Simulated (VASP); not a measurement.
Input of a VASP 6.6.1 run:

File INCAR:

```
ALGO = Normal ; EDIFF = 1E-6
ENCUT = 520 ; GGA = PE
ISIF = 2 ; ISMEAR = -1
LASPH = True ; LCHARG = True
LELF = True ; LREAL = False
LVHAR = True ; LWAVE = False
NBANDS = 49 ; NELM = 100
PREC = Accurate ; SIGMA = 0.0235
```

File KPOINTS:

```
k-points
0
Gamma
  5 5 5
```

Contents of POSCAR:

```
K2LiPrF6
1.0
    0.0000000000      4.2652333300      4.2652333300
    4.2652333300      0.0000000000      4.2652333300
    4.2652333300      4.2652333300      0.0000000000
K Pr F Li
2 1 6 1
Direct
    0.2500000000      0.2500000000      0.2500000000
    0.7500000000      0.7500000000      0.7500000000
    0.0000000000      0.0000000000      0.0000000000
    0.7658000000      0.2342000000      0.2342000000
    0.2342000000      0.7658000000      0.2342000000
    0.2342000000      0.7658000000      0.7658000000
    0.7658000000      0.2342000000      0.7658000000
    0.2342000000      0.2342000000      0.7658000000
    0.7658000000      0.7658000000      0.2342000000
    0.5000000000      0.5000000000      0.5000000000
```

Potentials or basis: VASP PAW PBE potentials, release 64 (K_sv, Pr, F, Li_sv).

The run is started by

```sh
$ cat potpaw_PBE.64/K_sv/POTCAR potpaw_PBE.64/Pr/POTCAR potpaw_PBE.64/F/POTCAR potpaw_PBE.64/Li_sv/POTCAR > POTCAR
$ mpirun -np 1 vasp_std > vasp.out
```

**Question.** Estimate the largest force.

**Answer.** 5.699 eV/Å.

**Question.** Predict the band gap on the k mesh.

**Answer.** None (metal or under the smearing width).

Forces on the atoms (eV/Å):
```
K    0.000  0.000  0.000
K    0.000  0.000  0.000
Pr   0.000  0.000  0.000
F    5.699  0.000  0.000
F    0.000  5.699  0.000
F   -5.699  0.000  0.000
F    0.000 -5.699  0.000
F    0.000  0.000  5.699
F    0.000  0.000 -5.699
Li   0.000  0.000  0.000
```

Caveat: the run has no spin polarisation; without U or exact exchange the f levels are misplaced, which can close gaps and shift moments and volumes; forces of over 1 eV/Å show positions far from the minimum, so gaps and moduli don't describe the material at rest. The run has no spin-orbit coupling, so splittings on Pr are missing.

Timing: the PBE single point behind this (10 atoms in its input) took 2.5 min (wall time) on one MPI rank of Intel Xeon Platinum 8488C (Sapphire Rapids). The host was shared, so the time is rough.
